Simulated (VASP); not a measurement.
# LuCrC2 (Amm2) in VASP: single point with PBE

Aim: the single point of LuCrC2 with PBE.

Everything below comes from runs of VASP 6.6.1. Logs are shortened: lines on timing, memory, paths and dates and some standing lists are left out, and cuts for length are marked.

**1. The cell of the first run**

It takes space group Amm2 (No. 38, orthorhombic). The conventional cell has a = 3.513 Å, b = 4.625 Å, c = 5.913 Å, α = 90.00°, β = 90.00°, γ = 90.00°. Lu (site symmetry mm2) has 8 C at 2.51 to 2.71 Å and 6 Cr at 2.96 to 2.98 Å within 3.3 Å. Cr (site symmetry mm2) has 4 C at 1.92 to 2.00 Å within 2.5 Å. C (site symmetry m) has 1 C at 1.46 Å and 2 Cr at 1.92 to 2.00 Å within 2.1 Å.

**2. Single point, PBE, collinear spin, ferromagnetic start**

Contents of INCAR:

```
PREC = Accurate
ENCUT = 520
EDIFF = 1E-6
ISMEAR = -1
SIGMA = 0.05
LREAL = F
LASPH = T
NELM = 150
ALGO = Normal
ISIF = 2
LWAVE = F
LCHARG = F
ISPIN = 2
MAGMOM = 0 0.6 0 0
LORBIT = 11
LMAXMIX = 4
GGA = PE
NBANDS = 34
```

Contents of KPOINTS:

```
Automatic mesh
0
Gamma
  10 10 10
```

Contents of POSCAR:

```
LuCrC2
1.0
    3.5125412900      0.0000000000      0.0000000000
    0.0000000000      2.3127365500      2.9567041400
    0.0000000000     -2.3127365500      2.9567041400
Lu Cr C
1 1 2
Direct
    0.0000000000      0.9832250100      0.9832250100
    0.5000000000      0.3900936100      0.3900936100
    0.5000000000      0.8635610200      0.5481201900
    0.5000000000      0.5481201900      0.8635610200
```

Potentials or basis: VASP PAW PBE potentials, release 64 (Lu, Cr_pv, C).

Started as:

```
$ cat potpaw_PBE.64/Lu/POTCAR potpaw_PBE.64/Cr_pv/POTCAR potpaw_PBE.64/C/POTCAR > POTCAR
$ mpirun -np 1 vasp_std > vasp.out
```

OUTCAR:

```text
PREC = Accurate
   ENCUT = 520
   EDIFF = 1E-6
   ISMEAR = -1
   LREAL = F
   LASPH = T
   NELM = 150
   ISIF = 2
   ISPIN = 2
   LORBIT = 11
   GGA = PE

 ion  position               nearest neighbor table
   1  0.000  0.983  0.983-   3 2.51   4 2.51   3 2.51   4 2.51   4 2.71   3 2.71   4 2.71   3 2.71
                             2 2.96   2 2.96   2 2.96   2 2.96   2 2.98   2 2.98
   2  0.500  0.390  0.390-   4 1.92   3 1.92   3 2.00   4 2.00   1 2.96   1 2.96   1 2.96   1 2.96
                             1 2.98   1 2.98
   3  0.500  0.864  0.548-   4 1.46   2 1.92   2 2.00   1 2.51   1 2.51   1 2.71   1 2.71
   4  0.500  0.548  0.864-   3 1.46   2 1.92   2 2.00   1 2.51   1 2.51   1 2.71   1 2.71

  LATTYP: Found a base centered orthorhombic cell.
 ALAT       =     4.6254731000
 B/A-ratio  =     1.2784439888
 C/A-ratio  =     0.7593907075

  Lattice vectors:

 A1 = (   0.0000000000,   2.3127365500,  -2.9567041400)
 A2 = (   0.0000000000,   2.3127365500,   2.9567041400)
 A3 = (   3.5125412900,   0.0000000000,   0.0000000000)

Analysis of symmetry for initial positions (statically):
=====================================================================
 Subroutine PRICEL returns:
 Original cell was already a primitive cell.

 Routine SETGRP: Setting up the symmetry group for a
 base centered orthorhombic supercell.

 Subroutine GETGRP returns: Found  4 space group operations
 (whereof  4 operations were pure point group operations)
 out of a pool of  8 trial point group operations.

The static configuration has the point symmetry C_2v.

Analysis of symmetry for dynamics (positions and initial velocities):
=====================================================================
 Subroutine PRICEL returns:
 Original cell was already a primitive cell.

 Routine SETGRP: Setting up the symmetry group for a
 base centered orthorhombic supercell.

 Subroutine GETGRP returns: Found  4 space group operations
 (whereof  4 operations were pure point group operations)
 out of a pool of  8 trial point group operations.

The dynamic configuration has the point symmetry C_2v.

Analysis of structural, dynamic, and magnetic symmetry:
=====================================================================
 Subroutine PRICEL returns:
 Original cell was already a primitive cell.

 Routine SETGRP: Setting up the symmetry group for a
 base centered orthorhombic supercell.

 Subroutine GETGRP returns: Found  4 space group operations
 (whereof  4 operations were pure point group operations)
 out of a pool of  8 trial point group operations.

The overall configuration has the point symmetry C_2v.

 Subroutine INISYM returns: Found  4 space group operations
 (whereof  4 operations are pure point group operations),
 and found     1 'primitive' translations

----------------------------------------------------------------------------------------

                                     Primitive cell

  volume of cell :      48.0381

  direct lattice vectors                    reciprocal lattice vectors
     3.512541290  0.000000000  0.000000000     0.284694162  0.000000000  0.000000000
     0.000000000  2.312736550  2.956704140     0.000000000  0.216194101  0.169107214
     0.000000000 -2.312736550  2.956704140     0.000000000 -0.216194101  0.169107214

  length of vectors
     3.512541290  3.753778060  3.753778060     0.284694162  0.274476118  0.274476118

  position of ions in fractional coordinates (direct lattice)
     0.000000000  0.983225010  0.983225010
     0.500000000  0.390093610  0.390093610
     0.500000000  0.863561020  0.548120190
     0.500000000  0.548120190  0.863561020

  ion indices of the primitive-cell ions
   primitive index   ion index
                 1           1
                 2           2
                 3           3
                 4           4

----------------------------------------------------------------------------------------

 KPOINTS: Automatic mesh

Automatic generation of k-mesh.
 Grid dimensions read from file:
 generate k-points for:   10   10   10

 Generating k-lattice:

  Cartesian coordinates                     Fractional coordinates (reciprocal lattice)
     0.028469416  0.000000000  0.000000000     0.100000000  0.000000000  0.000000000
     0.000000000  0.021619410  0.016910721     0.000000000  0.100000000  0.000000000
     0.000000000 -0.021619410  0.016910721     0.000000000  0.000000000  0.100000000

  Length of vectors
     0.028469416  0.027447612  0.027447612

  Shift w.r.t. Gamma in fractional coordinates (k-lattice)
     0.000000000  0.000000000  0.000000000

 Subroutine IBZKPT returns following result:
 ===========================================

 Found    186 irreducible k-points:

 Following reciprocal coordinates:
            Coordinates               Weight
  0.000000  0.000000  0.000000      1.000000
  0.100000  0.000000  0.000000      2.000000
  0.200000  0.000000  0.000000      2.000000
  0.300000  0.000000  0.000000      2.000000
  0.400000  0.000000  0.000000      2.000000
  0.500000  0.000000  0.000000      1.000000
[... 16 lines left out ...]
  0.400000  0.300000 -0.000000      8.000000
  0.500000  0.300000 -0.000000      4.000000
 [... further k-points ...]
   k-points           NKPTS =    186   k-points in BZ     NKDIM =    186   number of bands    NBANDS=     34
   number of dos      NEDOS =    301   number of ions     NIONS =      4
   total plane-waves  NPLWV =  21952
   dimension x,y,z NGX =    28 NGY =   28 NGZ =   28
   dimension x,y,z NGXF=    56 NGYF=   56 NGZF=   56
   ions per type =               1   1   2
   NGX,Y,Z   is equivalent  to a cutoff of  13.25, 12.40, 12.40 a.u.
   NGXF,Y,Z  is equivalent  to a cutoff of  26.50, 24.80, 24.80 a.u.
 SYSTEM =  unknown system
   PREC   = accura    normal or accurate (medium, high low for compatibility)
   ISTART =      0    job   : 0-new  1-cont  2-samecut
   ICHARG =      2    charge: 1-file 2-atom 10-const
   ISPIN  =      2    spin polarized calculation?
   LNONCOLLINEAR =      F non collinear calculations
   LSORBIT =      F    spin-orbit coupling
   LASPH  =      T    aspherical Exc in radial PAW
   ENCUT  =  520.0 eV  38.22 Ry    6.18 a.u.   6.53  6.98  6.98*2*pi/ulx,y,z
   NELM   =    150;   NELMIN=  2; NELMDL= -5     # of ELM steps
   EDIFF  = 0.1E-05   stopping-criterion for ELM
   LREAL  =      F    real-space projection
   EDIFFG = 0.1E-04   stopping-criterion for IOM
   NSW    =      0    number of steps for IOM
   IBRION =     -1    ionic relax: 0-MD 1-quasi-New 2-CG
   NFREE  =      0    steps in history (QN), initial steepest desc. (CG)
   ISIF   =      2    stress and relaxation
   ISYM   =      2    0-nonsym 1-usesym 2-fastsym
   POTIM  = 0.5000    time-step for ionic-motion
   TEBEG  =    0.0;   TEEND  =   0.0 temperature during run
   PSTRESS=    0.0 pullay stress
   NELECT =      45.0000    total number of electrons
   NUPDOWN=      -1.0000    fix difference up-down
   EMIN   =  10.00;   EMAX   =-10.00  energy-range for DOS
   EFERMI =   0.00;   METHOD = LEGACY
   ISMEAR =    -1;   SIGMA  =   0.05  broadening in eV -4-tet -1-fermi 0-gaus
   EFERMI_NEDOS =   21; number of points for ismear=-14 and -15
   IALGO  =     38    algorithm
   IMIX   =      4    mixing-type and parameters
     AMIX     =   0.40;   BMIX     =  1.00
     AMIX_MAG =   1.60;   BMIX_MAG =  1.00
  volume/ion in A,a.u.               =      12.01        81.04
  Fermi-wavevector in a.u.,A,eV,Ry     =   1.601833  3.027025 34.910757  2.565868
  Thomas-Fermi vector in A             =   2.698749
   LORBIT       =     11    0 simple, 1 ext, 2 COOP (PROOUT), +10 PAW based schemes
   GGA     = PE    functional components
   LHFCALC =     F    Hartree Fock is set to
   AEXX    =    0.0000 exact exchange contribution
   IVDW    =     0    specifies the selected vdW correction
   LEPSILON=     F    determine dielectric tensor
   LRPA    =     F    only Hartree local field effects (RPA)
 spin polarized calculation
  energy-cutoff  :      520.00
  volume of cell :       48.04
 maximum number of plane-waves:      1312
 NGX is ok and might be reduce to    28
   NGX = 13   NGY = 13   NGZ = 13

 number of electron      44.9999995 magnetization       0.6835969

 Free energy of the ion-electron system (eV)
  ---------------------------------------------------
  ext. energy  EPLUGINS =         0.00000000
  ---------------------------------------------------
  free energy    TOTEN  =       -33.07763758 eV

  energy without entropy =      -33.06415822  energy(sigma->0) =      -33.07089790

 E-fermi :   6.2510     XC(G=0): -12.4032

 val. band max:        6.2466687718   @ k =   0.0000   0.3000  -0.0000
 cond. band min:       6.2514409697   @ k =   0.0000   0.4000   0.2000
 fundamental gap:      0.0047721979
 Fermi energy:         6.2509726312

 spin component 1

 k-point     1 :       0.0000    0.0000    0.0000
  band No.  band energies     occupation
      1     -49.5319      1.00000
      2     -37.3519      1.00000
      3     -37.0593      1.00000
      4     -36.9354      1.00000
      5     -20.2360      1.00000
      6     -20.2260      1.00000
[... 877 lines left out ...]
     33      13.6321      0.00000
     34      16.0423      0.00000

 [... further k-points ...]

 spin component 2

 k-point     1 :       0.0000    0.0000    0.0000
  band No.  band energies     occupation
      1     -49.5341      1.00000
      2     -36.5682      1.00000
      3     -36.3434      1.00000
      4     -36.2470      1.00000
      5     -20.2362      1.00000
      6     -20.2255      1.00000
[... 877 lines left out ...]
     33      14.1720      0.00000
     34      16.0046      0.00000

 [... further k-points ...]
[... 5 lines left out ...]
  --------------------------------------------------------------------------------------
  -------------------------------------------------------------------------------------
  Total        0.1511993      0.1602672      0.1935524      0.0000000      0.0000000      0.0000000
  in kB        5.0428375      5.3452711      6.4554087      0.0000000      0.0000000      0.0000000
  external PRESSURE =       5.6145058 kB  Pullay stress =       0.0000000 kB

 VOLUME and BASIS-vectors are now :
 -----------------------------------------------------------------------------
  energy-cutoff  :      520.00
  volume of cell :       48.04
      direct lattice vectors                 reciprocal lattice vectors
     3.512541290  0.000000000  0.000000000     0.284694162  0.000000000  0.000000000
     0.000000000  2.312736550  2.956704140     0.000000000  0.216194101  0.169107214
     0.000000000 -2.312736550  2.956704140     0.000000000 -0.216194101  0.169107214

 POSITION                                       TOTAL-FORCE (eV/Angst)
 -----------------------------------------------------------------------------------
      0.00000      0.00000      5.81421         0.000000      0.000000      0.035337
      1.75627      0.00000      2.30678         0.000000      0.000000     -0.013159
      1.75627      0.72953      4.17392         0.000000      0.038064     -0.011089
      1.75627     -0.72953      4.17392         0.000000     -0.038064     -0.011089
 -----------------------------------------------------------------------------------
    total drift:                                0.000000     -0.000001      0.000800

  FREE ENERGIE OF THE ION-ELECTRON SYSTEM (eV)
  ---------------------------------------------------
  free  energy   TOTEN  =       -33.0776375812 eV

  energy  without entropy=      -33.0641582241  energy(sigma->0) =      -33.07089790

 total charge

# of ion       s       p       d       f       tot
--------------------------------------------------
    1        2.221   6.108   0.939  14.028  23.295
    2        0.386   6.438   4.371   0.000  11.194
    3        0.872   1.581   0.000   0.000   2.453
    4        0.872   1.581   0.000   0.000   2.453
--------------------------------------------------
tot          4.351  15.708   5.309  14.028  39.396

 magnetization (x)

# of ion       s       p       d       f       tot
--------------------------------------------------
    1       -0.004  -0.000  -0.005   0.000  -0.008
    2        0.010   0.009   0.707   0.000   0.725
    3       -0.003  -0.015   0.000   0.000  -0.018
    4       -0.003  -0.015   0.000   0.000  -0.018
--------------------------------------------------
tot         -0.001  -0.021   0.702   0.000   0.680
```

It took 8.3 min on 1 thread of AMD EPYC 7R13 (Zen 3), shared host; peak memory 0.52 GiB.

What came out:

* Free energy: -33.0776 eV
* Pressure: 0.6 GPa
* Largest force: 0.040 eV/Å
* Net moment: 0.68 μB per cell
* Site moments: Lu -0.01; Cr +0.72; C -0.02 μB
* Valence electrons inside the program's atomic spheres: Lu 23.30; Cr 11.19; C 2.45

Forces in eV/Å, atoms in the order of the input:
```
Lu   0.000  0.000  0.035
Cr   0.000  0.000 -0.013
C    0.000  0.038 -0.011
C    0.000 -0.038 -0.011
```

Stress tensor (GPa, compression positive):
```
0.50 0.00 0.00
0.00 0.53 0.00
0.00 0.00 0.65
```

Levels at points of the mesh, in eV from the Fermi level:
Spin up:
```
           k point  band 20  band 21  band 22  band 23  band 24  band 25  band 26  band 27
(0.00, 0.00, 0.00)    -2.72    -1.05    -0.92    -0.48     0.84     1.80     2.50     2.53
(0.50, 0.00, 0.00)    -2.45    -2.19    -1.22     0.48     0.55     1.89     2.33     3.25
(0.00, 0.50, 0.00)    -3.00    -1.74    -1.17    -0.21     0.27     1.79     2.30     3.77
(0.50, 0.50, 0.00)    -3.06    -2.42    -1.25     0.39     0.81     0.92     3.75     4.49
(0.00, 0.50, 0.50)    -2.48    -2.26    -2.21    -0.11     0.94     3.26     3.31     3.35
(0.50, 0.50, 0.50)    -2.39    -2.29    -0.46    -0.18     0.32     0.71     3.17     4.38
```
Spin down:
```tsv
k point	band 20	band 21	band 22	band 23	band 24	band 25
(0.00, 0.00, 0.00)	-2.46	-0.99	-0.49	0.21	1.37	1.94
(0.50, 0.00, 0.00)	-2.37	-2.17	-0.61	0.84	1.15	2.31
(0.00, 0.50, 0.00)	-2.83	-1.34	-0.78	0.28	0.78	1.86
(0.50, 0.50, 0.00)	-2.75	-2.40	-0.78	0.96	1.31	1.41
(0.00, 0.50, 0.50)	-2.25	-1.98	-1.89	0.67	1.56	3.37
(0.50, 0.50, 0.50)	-2.16	-1.99	-0.39	0.58	0.80	1.29
```

Caveat: spin-orbit coupling is left out, which moves the levels of the heavy elements.
